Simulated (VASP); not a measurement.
Given:

```
CELL_PARAMETERS angstrom
      2.80000     0.00000     0.00000
      0.00000     2.80000     0.00000
      0.00000     0.00000     3.67000
ATOMIC_POSITIONS crystal
  Cu 0.00000 0.00000 0.00000
  Au 0.50000 0.50000 0.50000
```

Method: SCAN meta-GGA, VASP's PBE PAW potentials (set 64) (plane waves; VASP 6.6.1). Settings: 520 eV cut-off, 12×12×9 Γ-centred mesh, first-order Methfessel-Paxton smearing of 0.10 eV, potentials Cu Au.

### Question
The ions, cell shape and volume are relaxed. What does this cell relax into?

### Answer

```
CELL_PARAMETERS angstrom
      2.78615     0.00000     0.00000
      0.00000     2.78615     0.00000
      0.00000     0.00000     3.64862
ATOMIC_POSITIONS crystal
  Cu 0.00000 0.00000 0.00000
  Au 0.50000 0.50000 0.50000
```
Space group P4/mmm (123), at a tolerance of 0.03 Å.

### Question
How do energy and volume change from the first to the last step?

### Answer
The energy (σ→0) changes by -0.9 meV/atom and the volume by -1.6 %, in 4 ionic steps.

The compound is CuAu in the L1_0 structure. This run relaxes it. Symmetry was kept, so distortions that lower it aren't found.
